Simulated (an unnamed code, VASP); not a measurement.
# NiO (rocksalt prototype) in two plane-wave programs, part 3 of 3

Wanted: the spread between two codes on one cell, functional and k mesh. The start cell is built, not measured: As first built, before any earlier steps moved the atoms or strained the cell (in the runner's words): rocksalt prototype, lattice guessed from radii. The cell is taken from a series of runs on this material, whose earlier steps may have relaxed, scaled, displaced or heated it; both programs get it as it stands.

VASP 6.6.1 and the unnamed code.

So far. Step 7 (VASP: single point, LDA, DFT+U, pair 2): The run ends at a pressure of -20.67 GPa.

**9. The unnamed code: single point, LDA, DFT+U, pair 3**

Level of this step: the unnamed code beside VASP: Kohn-Sham DFT, plane waves, LDA, DFT+U (unnamed code).

A single point takes one fixed geometry, so differences don't come from the geometry; what else differs is listed under the comparison. This pair takes another cell of the material, with 6 atoms against 4 for the pair before.

The cell is taken from a series of runs on this material, whose earlier steps may have relaxed, scaled, displaced or heated it; both programs get it as it stands.

Contents of input.yaml:

```yaml
crystal:
  lattice:
    - [0.0, 2.10134405, 2.10134405]
    - [-2.10134405, 0.0, -2.10134405]
    - [-4.2026881, -4.2026881, 4.2026881]
  atoms:
    - { symbol: Ni, position: [0.0, 0.0, 0.0], spin: 2.0 }
    - { symbol: Ni, position: [0.333333333, 0.666666667, 0.666666667], spin: 2.0 }
    - { symbol: Ni, position: [0.666666667, 0.333333333, 0.333333333], spin: 2.0 }
    - { symbol: O, position: [0.666666667, 0.333333333, 0.833333333] }
    - { symbol: O, position: [0.0, 0.0, 0.5] }
    - { symbol: O, position: [0.333333333, 0.666666667, 0.166666667] }
magnetization:
  spin_polarized: true
kpoints:
  mp_grid: { grid: [11, 11, 4] }
hamiltonian:
  xc: lda
  hubbard:
    sites:
      - { species: Ni, l: d, u_eff: 1.2 }
      - { site: 0, l: d, u_eff: 1.2, starting_ns: [{ spin: up, occupation_matrix: ni1_major }, { spin: down, occupation_matrix: ni1_minor }] }
      - { site: 1, l: d, u_eff: 1.2, starting_ns: [{ spin: up, occupation_matrix: ni1_major }, { spin: down, occupation_matrix: ni1_minor }] }
      - { site: 2, l: d, u_eff: 1.2, starting_ns: [{ spin: up, occupation_matrix: ni1_major }, { spin: down, occupation_matrix: ni1_minor }] }
    projectors: ortho-atomic
    occupation_matrices:
      ni1_major:
        matrix:
          - [0.973, 0.0, 0.0, 0.0, 0.0]
          - [0.0, 0.996, 0.0, 0.0, 0.0]
          - [0.0, 0.0, 0.996, 0.0, 0.0]
          - [0.0, 0.0, 0.0, 0.973, 0.0]
          - [0.0, 0.0, 0.0, 0.0, 0.996]
      ni1_minor:
        matrix:
          - [0.289, 0.0, 0.0, 0.0, 0.0]
          - [0.0, 0.988, 0.0, 0.0, 0.0]
          - [0.0, 0.0, 0.988, 0.0, 0.0]
          - [0.0, 0.0, 0.0, 0.289, 0.0]
          - [0.0, 0.0, 0.0, 0.0, 0.988]
scf:
  occupations: { method: fermi_dirac, width: 0.05 }
output:
  eigenvalues: true
```

The run is started by

```
$ dft run input.yaml --threads 4 --pin off --max-ram 8192MiB --backend cpu --events-out ev --progress --plain --runs-dir out
```

Numbers of over 12 decimals in the logs are rounded to 6 here.

The program printed:

```text
[...]
Crystal: 6 atoms, lattice volume = 55.673 Å³
Basis set: ecut = 420 eV, 1057 PW (Γ)
Bands: 47, of which v1, the nominal top of the filled ones, is band 36 counted from 1 (35 counted from 0)
Symmetry: 36 space group operations
[...]
k-points: 58 of 484
[...]
Starting moments: Σ|m| = 6 μB on 3 of 6 sites
[...]
k-point 1 ↑: bands = [... 32 lower, 11.2171, 11.2171, 11.6154, 12.6474, 12.6474, 13.5629, 13.5629, 15.4656, ... 7 higher]
  k-point 2 ↑: bands = [... 32 lower, 11.7002, 11.9645, 11.9645, 11.9645, 11.9645, 13.6903, 13.6903, 16.5334, ... 7 higher]
  k-point 57 ↓: bands = [... 32 lower, 12.6244, 13.9624, 13.9624, 14.4004, 14.7238, 14.7238, 15.0771, 21.8633, ... 7 higher]
Occupation matrices written to <dir>
[key lines of the parts left out:]
SCF converged after 16 iterations
Magnetization: 5.3482 μB (38.6741 up, 33.3259 down)
Free energy (F): -18979.683101 eV
Fermi energy:    13.455645 eV
```

Run time: 10 s. Hardware: 4 threads of Arm Neoverse V1, shared host; peak memory 0.52 GiB.

**10. VASP: single point, LDA, DFT+U, pair 3**

The same cell, functional (in two slightly different forms), mesh and smearing now go to VASP, with its own data sets.

Contents of INCAR:

```
SYSTEM = NiO
PREC = Accurate
ENCUT = 520
EDIFF = 1E-06
NELM = 200
ISMEAR = -1
SIGMA = 0.05
LREAL = .FALSE.
ALGO = Normal
GGA = PW92
NBANDS = 36
ISPIN = 2
MAGMOM = 1.43 1.43 1.43 0.3 0.3 0.3
LDAU = .TRUE.
LDAUTYPE = 2
LDAUL = 2 -1
LDAUU = 1.2 0
LDAUJ = 0 0
LDAUPRINT = 1
LASPH = .TRUE.
LMAXMIX = 4
LORBIT = 11
LWAVE = .FALSE.
LCHARG = .FALSE.
ISIF = 2
GGA_COMPAT = .FALSE.
KPAR = 2
```

Contents of POSCAR:

```
NiO
1.0
    0.0000000000      2.1013440500      2.1013440500
   -2.1013440500      0.0000000000     -2.1013440500
   -4.2026881000     -4.2026881000      4.2026881000
Ni O
3 3
Direct
    1.0000000000      0.0000000000      1.0000000000
    0.3333333333      0.6666666667      0.6666666667
    0.6666666667      0.3333333333      0.3333333333
    0.6666666667      0.3333333333      0.8333333333
    1.0000000000      0.0000000000      0.5000000000
    0.3333333333      0.6666666667      0.1666666667
```

Contents of KPOINTS:

```
Automatic mesh
0
Gamma
11 11 4
0 0 0
```

The projector-augmented-wave data sets are Ni and O (LDA family, release 64).

The run is started by

```
$ mpirun -np 2 vasp_std
```

The program printed:

```text
[banner, memory and clock lines left out]
running    2 mpi-ranks, on    1 nodes
[...]
[... a notice as in an earlier step ...]

 LDA part: xc-table for (Slater(with rela. corr.)+PW92), standard interpolation
 POSCAR, INCAR and KPOINTS ok, starting setup
[...]
entering main loop
       N       E                     dE             d eps       ncg     rms          rms(c)
DAV:   1     0.444949889658E+03    0.44495E+03   -0.21758E+04  8488   0.175E+03
DAV:   2     0.145525423514E+02   -0.43040E+03   -0.39228E+03  8496   0.402E+02
DAV:   3    -0.420140318566E+02   -0.56567E+02   -0.52998E+02  9232   0.157E+02
DAV:   4    -0.438981219747E+02   -0.18841E+01   -0.18649E+01  9780   0.300E+01
[...]
DAV:  14    -0.380940103409E+02   -0.18397E-04   -0.10419E-04 10024   0.126E-01    0.271E-02
DAV:  15    -0.380940085577E+02    0.17832E-05   -0.98072E-06 10420   0.409E-02    0.118E-02
DAV:  16    -0.380940089130E+02   -0.35529E-06   -0.67924E-06 10052   0.201E-02
   1 F= -.38094009E+02 E0= -.38081112E+02  d E =-.257934E-01  mag=     5.3976
```

Parts of OUTCAR (step 10):

```text
  Total       -5.9553397     -5.9553397     -5.9553397      0.0085333     -0.0085333     -0.0085333
  in kB     -171.3856192   -171.3856192   -171.3856192      0.2455742     -0.2455742     -0.2455742
  external PRESSURE =    -171.3856192 kB  Pullay stress =       0.0000000 kB

 POSITION                                       TOTAL-FORCE (eV/Angst)
 -----------------------------------------------------------------------------------
      0.00000      0.00000      0.00000         0.000000     -0.000000     -0.000000
     -4.20269     -2.10134      2.10134         0.000000      0.000000     -0.000000
     -2.10134      0.00000      2.10134         0.000000      0.000000      0.000000
     -4.20269     -2.10134      4.20269        -0.000000     -0.000000     -0.000000
     -2.10134     -2.10134      2.10134        -0.000000     -0.000000     -0.000000
     -2.10134     -0.00000      0.00000         0.000000      0.000000      0.000000
 -----------------------------------------------------------------------------------
    total drift:                               -0.000000      0.000000      0.000000

  FREE ENERGIE OF THE ION-ELECTRON SYSTEM (eV)
  ---------------------------------------------------
  free  energy   TOTEN  =       -38.0940089130 eV

  energy  without entropy=      -38.0682154850  energy(sigma->0) =      -38.08111220

 magnetization (x)
# of ion       s       p       d       tot
------------------------------------------
    1        0.011   0.015   1.445   1.471
    2        0.011   0.015   1.445   1.471
    3        0.011   0.015   1.445   1.471
    4        0.028   0.255   0.000   0.283
    5        0.028   0.255   0.000   0.283
    6        0.028   0.255   0.000   0.283
--------------------------------------------------
tot          0.115   0.811   4.335   5.261

[... 3 further parts left out ...]
[key lines of the parts left out:]
E-fermi :   7.0991
```

The run ends at a pressure of -17.14 GPa.

**11. Side by side**

What differs besides the data sets and the points named for the pairs above, as far as they apply: the data sets hold 72 valence electrons in the unnamed code (on its default PAW (the set named soft_2) files) and 48 in VASP. Total energies have different zeros and are not compared.

Both answers:

```
          quantity  unnamed  VASP  difference
 total moment (μB)    5.35  5.40       -0.05
moment on Ni1 (μB)    1.43  1.47       -0.04
moment on Ni2 (μB)    1.43  1.47       -0.04
moment on Ni3 (μB)    1.43  1.47       -0.04
 moment on O4 (μB)    0.30  0.28       +0.01
 moment on O5 (μB)    0.30  0.28       +0.01
 moment on O6 (μB)    0.30  0.28       +0.01
```

**12. Summary of results**

| Quantity | Value |
| --- | --- |
| difference in gap on the k mesh (single point, LDA, DFT+U, pair 1) | -0.11 eV |
| difference in gap on the k mesh (single point, LDA, DFT+U, pair 2) | -0.49 eV |
| difference in total moment (single point, LDA, DFT+U, pair 3) | -0.049 μB |

**Reading.** The difference in gap on the k mesh is -0.49 eV (single point, LDA, DFT+U, pair 2). The data sets hold unlike numbers of valence electrons (48 in the unnamed code and 32 in VASP and 72 in the unnamed code and 48 in VASP), so part of the differences may come from the potentials. Single point, LDA, DFT+U, pair 1, VASP with the data sets Ni_sv_GW and O: the difference in gap on the k mesh goes from -0.11 to -0.25 eV; the difference in moment on Ni1 goes from -0.035 to -0.063 μB; the difference in moment on Ni2 goes from 0.035 to 0.063 μB. What causes the difference of the single point, LDA, DFT+U, pair 2 pair stays open here. Pairs 1 and 2 hold one cell, so they aren't independent. 5 further pairs of this series are not shown here. How closely two codes agree says nothing of how well the functional describes the real material.

[Lines on the potential files, build, host, timing and source positions are cut from VASP's logs without a mark.]

[Logs are printed without paths, hosts, clocks, repeated set-up lines and the standing remarks that a program may print on its own settings, such as how far it seeks lower states.]

[Hosts, paths, dates, database ids (printed as entryN), source tags and the programs' standing remarks are cut or masked in the printed files.]

[VASP runs that did not converge can be left out without a line of their own.]
